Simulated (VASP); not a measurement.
A VASP calculation is set up with these files.

### INCAR
```
! general
SYSTEM   = MnSb
PREC     = Accurate
ENCUT    = 520
LREAL    = .FALSE.
LASPH    = .TRUE.

! electronic loop
EDIFF    = 1E-6
NELM     = 100
ALGO     = Normal   ! blocked Davidson
LMAXMIX  = 4   ! l cut-off of mixed one-centre charges

! smearing
ISMEAR   = 1   ! Methfessel-Paxton
SIGMA    = 0.1   ! width (eV)

! functional
GGA      = BO
LUSE_VDW = .TRUE.
AGGAC    = 0.0
PARAM1   = 0.1833333333
PARAM2   = 0.22

! spin
ISPIN    = 2   ! spin-polarised
MAGMOM   = 2*3.1 2*-0.1

! ions
IBRION   = 2
NSW      = 60   ! most ionic steps
ISIF     = 3   ! ions, shape and volume
EDIFFG   = -0.02   ! ionic stop

! output
LWAVE    = .FALSE.
LCHARG   = .FALSE.
LORBIT   = 10
```

### KPOINTS
```
Automatic mesh
0
Gamma
8 8 5
0 0 0
```

### POSCAR
```
MnSb
1
    2.0407465225    -3.5346767414    -0.0000000000
    2.0407465225     3.5346767414     0.0000000000
    0.0000000000     0.0000000000     5.5985083838
Mn Sb
2 2
Direct
  0.0000000000   0.0000000000   0.5000000000
  0.0000000000   0.0000000000   0.0000000000
  0.3333330000   0.6666670000   0.2500000000
  0.6666670000   0.3333330000   0.7500000000
```

POTCAR, in this order: Mn_pv Sb (PBE.64 set). Program: vasp_std.

Question: Translate this optB88-vdW calculation to Quantum ESPRESSO's pw.x.

Answer: One equivalent input (not run):
```
&CONTROL
  calculation = 'vc-relax'
  pseudo_dir = './pseudo'
  outdir = './out'
  tprnfor = .true.
  tstress = .true.
  nstep = 60
  forc_conv_thr = 0.00078
/
&SYSTEM
  ibrav = 0
  nat = 4
  ntyp = 2
  ecutwfc = 96
  occupations = 'smearing'
  smearing = 'methfessel-paxton'
  degauss = 0.00735
  input_dft = 'vdw-df-obk8'
  nspin = 2
  starting_magnetization(1) = 0.31
  starting_magnetization(2) = -0.01
/
&ELECTRONS
  conv_thr = 7.3e-08
  electron_maxstep = 100
/
&IONS
/
&CELL
/
ATOMIC_SPECIES
  Mn 54.938 Mn.upf
  Sb 121.760 Sb.upf
CELL_PARAMETERS angstrom
     2.0407465   -3.5346767   -0.0000000
     2.0407465    3.5346767    0.0000000
     0.0000000    0.0000000    5.5985084
ATOMIC_POSITIONS crystal
  Mn   0.0000000  0.0000000  0.5000000
  Mn   0.0000000  0.0000000  0.0000000
  Sb   0.3333330  0.6666670  0.2500000
  Sb   0.6666670  0.3333330  0.7500000
K_POINTS automatic
  8 8 5 0 0 0
```
The two are equivalent in intent, not identical: the potentials are each code's own (VASP's PAW set, PseudoDojo norm-conserving files in pw.x), so ENCUT and ecutwfc are chosen apart and not converted; conv_thr bounds pw.x's estimated SCF error, while EDIFF bounds the energy change between steps; starting_magnetization is a fraction of the valence charge and MAGMOM a moment in μB, so they match only roughly; forc_conv_thr acts on force components and is met together with etot_conv_thr.

The compound is MnSb in the NiAs type structure. It was relaxed first, which changed the volume by -6 %. The start is the result of an earlier pass.
